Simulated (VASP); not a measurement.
OSZICAR of a VASP run on Cu₂LiP₂ (space group I4/mmm):

**OSZICAR**
```
       N       E                     dE             d eps       ncg     rms          rms(c)
DAV:   1     0.242418288577E+03    0.24242E+03   -0.15143E+04  4284   0.211E+03
DAV:   2     0.276091210994E+01   -0.23966E+03   -0.23444E+03  4284   0.382E+02
DAV:   3    -0.185894289596E+02   -0.21350E+02   -0.20871E+02  5455   0.138E+02
DAV:   4    -0.199837910730E+02   -0.13944E+01   -0.13873E+01  7694   0.304E+01
DAV:   5    -0.200252510324E+02   -0.41460E-01   -0.41430E-01  6092   0.440E+00    0.117E+01
DAV:   6    -0.194533124089E+02    0.57194E+00   -0.23257E+01  5170   0.144E+02    0.740E+00
DAV:   7    -0.184827190980E+02    0.97059E+00   -0.61665E+00  5477   0.727E+01    0.373E+00
DAV:   8    -0.184938314431E+02   -0.11112E-01   -0.55853E-01  7115   0.136E+01    0.174E+00
DAV:   9    -0.184714375304E+02    0.22394E-01   -0.12335E-01  6290   0.102E+01    0.282E-01
DAV:  10    -0.184722846585E+02   -0.84713E-03   -0.87333E-03  5555   0.786E-01    0.174E-01
DAV:  11    -0.184723972724E+02   -0.11261E-03   -0.95713E-04  7271   0.538E-01    0.121E-01
DAV:  12    -0.184723362108E+02    0.61062E-04   -0.26832E-04  6599   0.412E-01    0.272E-02
DAV:  13    -0.184723373622E+02   -0.11514E-05   -0.29789E-05  6720   0.418E-02    0.748E-03
DAV:  14    -0.184723366664E+02    0.69580E-06   -0.29610E-06  4731   0.264E-02
   1 F= -.18472337E+02 E0= -.18472324E+02  d E =-.383374E-04
```

Task: Which electronic solver shows in the log?

Result: It is blocked Davidson (ALGO = Normal, or the opening steps of other solvers). The INCAR had ALGO = Normal.

Task: Can the final energy be trusted as converged?

Result: The calculation finished and met its thresholds. It stopped with EDIFF = 1E-6, NELM = 100 (PBE GGA + U (Dudarev), plane waves, VASP's PBE PAW potentials (set 64)).

The structure comes from a computed database's Cu2LiP2 entry (I4/mmm); how it stands against other phases isn't given here. The cell was not relaxed at this level. The run is one of a series of settings (LDAU = .TRUE., LDAUJ = 0 0 0, LDAUL = -1 2 -1, LDAUTYPE = 2, LDAUU = 0 5.0 0 against the base run), some of them coarse on purpose. The electron count is odd and the run is not spin-polarised, which forces a metal.
